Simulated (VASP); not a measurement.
# SmO (Fm-3m) in VASP: single point with PBEsol+U

Aim: the single point of SmO with PBEsol+U.

Everything below comes from runs of VASP 6.6.1. Logs are shortened: lines on timing, memory, paths and dates and some standing lists are left out, and cuts for length are marked.

## 1. Starting point

Symmetry: Fm-3m, No. 225, cubic system. Conventional cell: a = 5.032 Å, b = 5.032 Å, c = 5.032 Å, α = 90.00°, β = 90.00°, γ = 90.00°. Sm (site symmetry m-3m) has 6 O at 2.52 Å as nearest neighbours. O (site symmetry m-3m) is surrounded by 6 Sm at 2.52 Å.

The cell was built by a generator and isn't the measured one.

## 2. Single point, PBEsol+U, collinear spin, typed start

INCAR

```
SYSTEM = SmO
PREC = Accurate ; ENCUT = 520
EDIFF = 1E-6 ; ISMEAR = 0
SIGMA = 0.05 ; LREAL = .False.
LASPH = .True. ; NELM = 150
ALGO = Normal ; ISIF = 2
LWAVE = .False. ; LCHARG = .False.
ISPIN = 2 ; MAGMOM = 6 6 0 0
LORBIT = 11 ; LMAXMIX = 6
LDAU = .True. ; LDAUTYPE = 2
LDAUL = 3 -1 ; LDAUU = 1 0
LDAUJ = 0 0 ; LDAUPRINT = 1
GGA = PS ; NBANDS = 34
```

KPOINTS

```
regular mesh
0
Gamma
  7 7 7
  0 0 0
```

POSCAR

```
SmO
1.0
    0.0000000000      2.5159987300      2.5159987300
    5.0319974600      2.5159987300      2.5159987300
    5.0319974600      5.0319974600      0.0000000000
Sm O
2 2
Direct
    0.5000000000      0.5000000000      0.0000000000
    0.5000000000      0.5000000000      0.5000000000
    0.0000000000      0.0000000000      0.0000000000
    0.0000000000      0.0000000000      0.5000000000
```

Potentials or basis: VASP PAW PBE potentials, release 64 (Sm, O).

On the command line:

```bash
cat potpaw_PBE.64/Sm/POTCAR potpaw_PBE.64/O/POTCAR > POTCAR
mpirun -np 1 vasp_std > vasp.out
```

OUTCAR:

```text
SYSTEM = SmO
   PREC = Accurate
   ENCUT = 520
   EDIFF = 1E-6
   ISMEAR = 0
   LREAL = .False.
   LASPH = .True.
   NELM = 150
   ISIF = 2
   ISPIN = 2
   LORBIT = 11
   GGA = PS

 ion  position               nearest neighbor table
   1  0.500  0.500  0.000-   4 2.52   3 2.52   4 2.52   3 2.52   4 2.52   4 2.52
   2  0.500  0.500  0.500-   3 2.52   3 2.52   4 2.52   4 2.52   3 2.52   3 2.52
   3  0.000  0.000  0.000-   2 2.52   1 2.52   2 2.52   1 2.52   2 2.52   2 2.52
   4  0.000  0.000  0.500-   1 2.52   1 2.52   2 2.52   2 2.52   1 2.52   1 2.52

  LATTYP: Found a simple tetragonal cell.
 ALAT       =     3.5581595269
 C/A-ratio  =     1.4142135624

  Lattice vectors:

 A1 = (   0.0000000000,  -2.5159987300,   2.5159987300)
 A2 = (   0.0000000000,  -2.5159987300,  -2.5159987300)
 A3 = (   5.0319974600,   0.0000000000,   0.0000000000)

Analysis of symmetry for initial positions (statically):
=====================================================================
 Subroutine PRICEL returns following result:

  LATTYP: Found a face centered cubic cell.
 ALAT       =     5.0319974600
[... 12 lines left out ...]
 Subroutine GETGRP returns: Found 16 space group operations
 (whereof 16 operations were pure point group operations)
 out of a pool of 16 trial point group operations.

The static configuration has the point symmetry D_4h.

Analysis of symmetry for dynamics (positions and initial velocities):
=====================================================================
 Subroutine PRICEL returns following result:

  LATTYP: Found a face centered cubic cell.
 ALAT       =     5.0319974600
[... 12 lines left out ...]
 Subroutine GETGRP returns: Found 16 space group operations
 (whereof 16 operations were pure point group operations)
 out of a pool of 16 trial point group operations.

The dynamic configuration has the point symmetry D_4h.

Analysis of structural, dynamic, and magnetic symmetry:
=====================================================================
 Subroutine PRICEL returns following result:

  LATTYP: Found a face centered cubic cell.
 ALAT       =     5.0319974600
[... 12 lines left out ...]
 Subroutine GETGRP returns: Found 16 space group operations
 (whereof 16 operations were pure point group operations)
 out of a pool of 16 trial point group operations.

The overall configuration has the point symmetry D_4h.

 Subroutine INISYM returns: Found 16 space group operations
 (whereof 16 operations are pure point group operations),
 and found     2 'primitive' translations

----------------------------------------------------------------------------------------

                                     Primitive cell

  volume of cell :      31.8538

  direct lattice vectors                    reciprocal lattice vectors
    -2.515998730  2.515998730 -0.000000000    -0.198728240  0.198728240 -0.198728240
    -2.515998730  0.000000000  2.515998730    -0.198728240 -0.198728240  0.198728240
     0.000000000  2.515998730  2.515998730     0.198728240  0.198728240  0.198728240
[... 170 lines left out ...]

spin component  1

  0.7229 -0.0000 -0.1789  0.0000  0.0000  0.0000 -0.0000
 -0.0000  0.8953  0.0000  0.0000 -0.0000 -0.0000 -0.0000
 -0.1789  0.0000  0.8155  0.0000 -0.0000  0.0000 -0.0000
  0.0000  0.0000  0.0000  0.5844  0.0000  0.0001  0.0000
  0.0000 -0.0000 -0.0000  0.0000  0.8155 -0.0000  0.1787
  0.0000 -0.0000  0.0000  0.0001 -0.0000  0.9540 -0.0000
 -0.0000 -0.0000 -0.0000  0.0000  0.1787 -0.0000  0.7232

spin component  2

  0.0063  0.0000  0.0030  0.0000  0.0000 -0.0000 -0.0000
  0.0000  0.0003  0.0000 -0.0000 -0.0000 -0.0000  0.0000
  0.0030  0.0000  0.0047  0.0000  0.0000 -0.0000  0.0000
  0.0000 -0.0000  0.0000  0.0086  0.0000  0.0000 -0.0000
  0.0000 -0.0000  0.0000  0.0000  0.0047 -0.0000 -0.0030
 -0.0000 -0.0000 -0.0000  0.0000 -0.0000  0.0024  0.0000
 -0.0000  0.0000  0.0000 -0.0000 -0.0030  0.0000  0.0063

 occupancies and eigenvectors

  o =  0.0003  v =  0.0000  0.0000  0.0000  0.0000  0.0000  0.0000  0.0000  0.0000 -1.0000 -0.0000 -0.0000 -0.0000 -0.0000  0.0000      0.0000  0.0000  0.0000  0.0000  0.0000  0.0000  0.0000  0.0000  0.0000  0.0000  0.0000  0.0000  0.0000  0.0000
  o =  0.0024  v =  0.0000  0.0000  0.0000  0.0000  0.0000  0.0000  0.0000 -0.0001 -0.0000  0.0002 -0.0018  0.0000  1.0000  0.0000      0.0000  0.0000  0.0000  0.0000  0.0000  0.0000  0.0000  0.0000  0.0000  0.0000  0.0000  0.0000  0.0000  0.0000
  o =  0.0024  v =  0.0000  0.0000  0.0000  0.0000  0.0000  0.0000  0.0000 -0.6138 -0.0000  0.7894  0.0000 -0.0000 -0.0002 -0.0000      0.0000  0.0000  0.0000  0.0000  0.0000  0.0000  0.0000  0.0000  0.0000  0.0000  0.0000  0.0000  0.0000  0.0000
  o =  0.0024  v =  0.0000  0.0000  0.0000  0.0000  0.0000  0.0000  0.0000 -0.0000  0.0000  0.0000 -0.0000  0.7906 -0.0000  0.6124      0.0000  0.0000  0.0000  0.0000  0.0000  0.0000  0.0000  0.0000  0.0000  0.0000  0.0000  0.0000  0.0000  0.0000
  o =  0.0086  v =  0.0000  0.0000  0.0000  0.0000  0.0000  0.0000  0.0000  0.0001  0.0000  0.0001 -1.0000 -0.0000 -0.0018  0.0000      0.0000  0.0000  0.0000  0.0000  0.0000  0.0000  0.0000  0.0000  0.0000  0.0000  0.0000  0.0000  0.0000  0.0000
  o =  0.0086  v =  0.0000  0.0000  0.0000  0.0000  0.0000  0.0000  0.0000 -0.7894 -0.0000 -0.6138 -0.0001  0.0000 -0.0000 -0.0000      0.0000  0.0000  0.0000  0.0000  0.0000  0.0000  0.0000  0.0000  0.0000  0.0000  0.0000  0.0000  0.0000  0.0000
  o =  0.0086  v =  0.0000  0.0000  0.0000  0.0000  0.0000  0.0000  0.0000  0.0000 -0.0000  0.0000 -0.0000  0.6124  0.0000 -0.7906      0.0000  0.0000  0.0000  0.0000  0.0000  0.0000  0.0000  0.0000  0.0000  0.0000  0.0000  0.0000  0.0000  0.0000
  o =  0.5844  v =  0.0000 -0.0000  0.0000  1.0000 -0.0000 -0.0003  0.0000  0.0000  0.0000  0.0000  0.0000  0.0000  0.0000  0.0000      0.0000  0.0000  0.0000  0.0000  0.0000  0.0000  0.0000  0.0000  0.0000  0.0000  0.0000  0.0000  0.0000  0.0000
  o =  0.5844  v = -0.7907  0.0000 -0.6121  0.0000  0.0000  0.0000 -0.0000  0.0000  0.0000  0.0000  0.0000  0.0000  0.0000  0.0000      0.0000  0.0000  0.0000  0.0000  0.0000  0.0000  0.0000  0.0000  0.0000  0.0000  0.0000  0.0000  0.0000  0.0000
  o =  0.5848  v =  0.0000  0.0000  0.0000  0.0000  0.6124  0.0000 -0.7906  0.0000  0.0000  0.0000  0.0000  0.0000  0.0000  0.0000      0.0000  0.0000  0.0000  0.0000  0.0000  0.0000  0.0000  0.0000  0.0000  0.0000  0.0000  0.0000  0.0000  0.0000
  o =  0.8953  v =  0.0000 -1.0000  0.0000 -0.0000  0.0000 -0.0000  0.0000  0.0000  0.0000  0.0000  0.0000  0.0000  0.0000  0.0000      0.0000  0.0000  0.0000  0.0000  0.0000  0.0000  0.0000  0.0000  0.0000  0.0000  0.0000  0.0000  0.0000  0.0000
  o =  0.9540  v =  0.0000  0.0000 -0.0000  0.0000  0.7906  0.0000  0.6124  0.0000  0.0000  0.0000  0.0000  0.0000  0.0000  0.0000      0.0000  0.0000  0.0000  0.0000  0.0000  0.0000  0.0000  0.0000  0.0000  0.0000  0.0000  0.0000  0.0000  0.0000
  o =  0.9540  v =  0.6121  0.0000 -0.7907  0.0000  0.0000  0.0000 -0.0000  0.0000  0.0000  0.0000  0.0000  0.0000  0.0000  0.0000      0.0000  0.0000  0.0000  0.0000  0.0000  0.0000  0.0000  0.0000  0.0000  0.0000  0.0000  0.0000  0.0000  0.0000
  o =  0.9540  v =  0.0000 -0.0000  0.0000  0.0003 -0.0000  1.0000 -0.0000  0.0000  0.0000  0.0000  0.0000  0.0000  0.0000  0.0000      0.0000  0.0000  0.0000  0.0000  0.0000  0.0000  0.0000  0.0000  0.0000  0.0000  0.0000  0.0000  0.0000  0.0000

 number of electron      43.9999997 magnetization      11.7560935

 Free energy of the ion-electron system (eV)
  ---------------------------------------------------
  ext. energy  EPLUGINS =         0.00000000
  ---------------------------------------------------
  free energy    TOTEN  =       -40.42092228 eV

  energy without entropy =      -40.39600109  energy(sigma->0) =      -40.40846169

 E-fermi :   5.1135     XC(G=0): -11.5248

 val. band max:        5.1108567475   @ k =   0.1429   0.0000   0.0000
 cond. band min:       5.1146548206   @ k =  -0.1429   0.2857   0.2857
 fundamental gap:      0.0037980731
 Fermi energy:         5.1135239368

 spin component 1

 k-point     1 :       0.0000    0.0000    0.0000
  band No.  band energies     occupation
      1     -34.8541      1.00000
      2     -34.6531      1.00000
      3     -15.2053      1.00000
      4     -14.4435      1.00000
      5     -14.4435      1.00000
      6     -13.9620      1.00000
[... 1769 lines left out ...]
     33       9.7603      0.00000
     34       9.9771      0.00000

 [... further k-points ...]

------------------------ aborting loop because EDIFF is reached ----------------------------------------

  FORCE on cell =-STRESS in cart. coord.  units (eV):
  Direction    XX          YY          ZZ          XY          YZ          ZX
  --------------------------------------------------------------------------------------
  -------------------------------------------------------------------------------------
  Total       -1.9347977     -1.9469129     -1.9469129      0.0000000      0.0000000     -0.0000000
  in kB      -48.6580730    -48.9627556    -48.9627556      0.0000000      0.0000000     -0.0000000
  external PRESSURE =     -48.8611948 kB  Pullay stress =       0.0000000 kB

 VOLUME and BASIS-vectors are now :
 -----------------------------------------------------------------------------
  energy-cutoff  :      520.00
  volume of cell :       63.71
      direct lattice vectors                 reciprocal lattice vectors
     0.000000000  2.515998730  2.515998730    -0.198728240  0.198728240  0.198728240
     5.031997460  2.515998730  2.515998730     0.198728240 -0.198728240  0.198728240
     5.031997460  5.031997460  0.000000000     0.000000000  0.198728240 -0.198728240

 POSITION                                       TOTAL-FORCE (eV/Angst)
 -----------------------------------------------------------------------------------
      2.51600      2.51600      2.51600        -0.000000      0.000000      0.000000
      5.03200      5.03200      2.51600         0.000000     -0.000000     -0.000000
      0.00000      0.00000      0.00000         0.000000      0.000000      0.000000
      2.51600      2.51600      0.00000         0.000000      0.000000      0.000000
 -----------------------------------------------------------------------------------
    total drift:                                0.000000      0.000000      0.000000

  FREE ENERGIE OF THE ION-ELECTRON SYSTEM (eV)
  ---------------------------------------------------
  free  energy   TOTEN  =       -40.4209222829 eV

  energy  without entropy=      -40.3960010883  energy(sigma->0) =      -40.40846169

 total charge

# of ion       s       p       d       f       tot
--------------------------------------------------
    1        2.018   5.663   0.466   5.535  13.682
    2        2.018   5.663   0.466   5.535  13.682
    3        1.553   3.393   0.000   0.000   4.945
    4        1.553   3.393   0.000   0.000   4.945
--------------------------------------------------
tot          7.142  18.111   0.932  11.069  37.255

 magnetization (x)

# of ion       s       p       d       f       tot
--------------------------------------------------
    1       -0.014  -0.077   0.145   5.471   5.525
    2       -0.014  -0.077   0.145   5.471   5.525
    3       -0.006  -0.106   0.000   0.000  -0.111
    4       -0.006  -0.106   0.000   0.000  -0.111
--------------------------------------------------
tot         -0.040  -0.365   0.291  10.941  10.827
```

It took 10 min on 1 thread of Intel Xeon 6975P-C (Granite Rapids), shared host; peak memory 0.39 GiB.

What came out:

* Free energy: -40.4209 eV
* Pressure: -4.9 GPa
* Band gap on the k mesh: none (metal or under the smearing width)
* Net moment: 11.76 μB per cell
* Site moments: Sm +5.53; O -0.11 μB
* Valence electrons inside the program's atomic spheres: Sm 13.68; O 4.95

Eigenvalues of the final occupation matrices:
```tsv
site	spin	trace	eigenvalues
site 1 f	1	5.51	0.58 0.58 0.58 0.90 0.95 0.95 0.95
site 1 f	2	0.03	0.00 0.00 0.00 0.00 0.01 0.01 0.01
site 2 f	1	5.51	0.58 0.58 0.58 0.90 0.95 0.95 0.95
site 2 f	2	0.03	0.00 0.00 0.00 0.00 0.01 0.01 0.01
```

Caveat: the magnetic or orbital state may not be the lowest; the PAW data sets were made with another functional, which shifts forces and pressure a little; spin-orbit coupling is left out, which moves the levels of the heavy elements. The state reached can hang on the start; a lower one may exist.
